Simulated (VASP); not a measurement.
# Ce5Mg (space group R32): computed properties

The numbers are results of PBEsol GGA, VASP's PBE PAW potentials (set 64) (plane waves; VASP), not measurements.

For Ce$_{5}$Mg, the space group comes out as R32 (155), the cell is a = b = 5.867 Å, c = 14.978 Å, α = β = 90.00°, γ = 120.00° and the volume per atom comes out as 24.81 Å^3/atom. The band gap (over mesh and band path) is none (metal, semimetal or under 0.01 eV) and the band gap with spin-orbit coupling is none (metallic). The density is 8.09 g/cm³.

```cif
data_Ce5Mg
_chemical_formula_sum 'Ce5 Mg1'
_space_group_name_H-M_alt 'P 1'
_space_group_IT_number 1
_cell_length_a 6.03352
_cell_length_b 6.03352
_cell_length_c 6.03352
_cell_angle_alpha 58.187
_cell_angle_beta 58.187
_cell_angle_gamma 58.187
loop_
_space_group_symop_operation_xyz
  'x, y, z'
loop_
_atom_site_label
_atom_site_type_symbol
_atom_site_fract_x
_atom_site_fract_y
_atom_site_fract_z
_atom_site_occupancy
Ce1 Ce 0.00000 0.70869 0.29131 1
Ce2 Ce 0.29131 0.00000 0.70869 1
Ce3 Ce 0.70869 0.29131 0.00000 1
Ce4 Ce 0.21141 0.21141 0.21141 1
Ce5 Ce 0.78859 0.78859 0.78859 1
Mg1 Mg 0.50000 0.50000 0.50000 1
```

The structure comes from a computed database's Ce5Mg entry (R32); how it stands against other phases isn't given here. It was relaxed first, which changed the volume by -9 %. Symmetry was kept, so distortions that lower it aren't found. The state is non-magnetic, with cerium's 4f electrons in the valence and no Hubbard U. Localised 4f electrons with magnetic moments, which a plain GGA describes poorly, would give a larger cell and a lower density.
